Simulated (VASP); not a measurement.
```
AlNi
1.0
    2.89432     0.00000     0.00000
    0.00000     4.09318     0.00000
    0.00000     0.00000    25.25536
Al Ni
5 5
Direct
  0.50000   0.00000   0.33519
  0.50000   0.50000   0.41833
  0.50000   0.00000   0.50000
  0.50000   0.50000   0.58167
  0.50000   0.00000   0.66481
  0.00000   0.50000   0.34161
  0.00000   0.00000   0.42022
  0.00000   0.50000   0.50000
  0.00000   0.00000   0.57978
  0.00000   0.50000   0.65839
```

Method: PBE GGA, VASP's PBE PAW potentials (set 64) (plane waves; VASP). Numerical set-up: PREC = Normal, 400 eV cut-off, 10×7×1 Γ-centred mesh, first-order Methfessel-Paxton smearing of 0.10 eV, potentials Al Ni.

Q: Estimate the energy per atom (σ→0), band gap (on the k-mesh) with the smallest direct gap where there is one.

A: 
| Quantity | Value |
|---|---|
| band gap (on the k-mesh) | none (metal, semimetal or under 0.01 eV) |
| energy per atom (σ→0) | -5035 meV/atom |

Total energies compare only between runs with the same potentials, cut-off and functional.

The cell is a thin slab with vacuum, built from NiAl (CsCl type): (110) face. The run is not spin-polarised, so no magnetic state was tried.
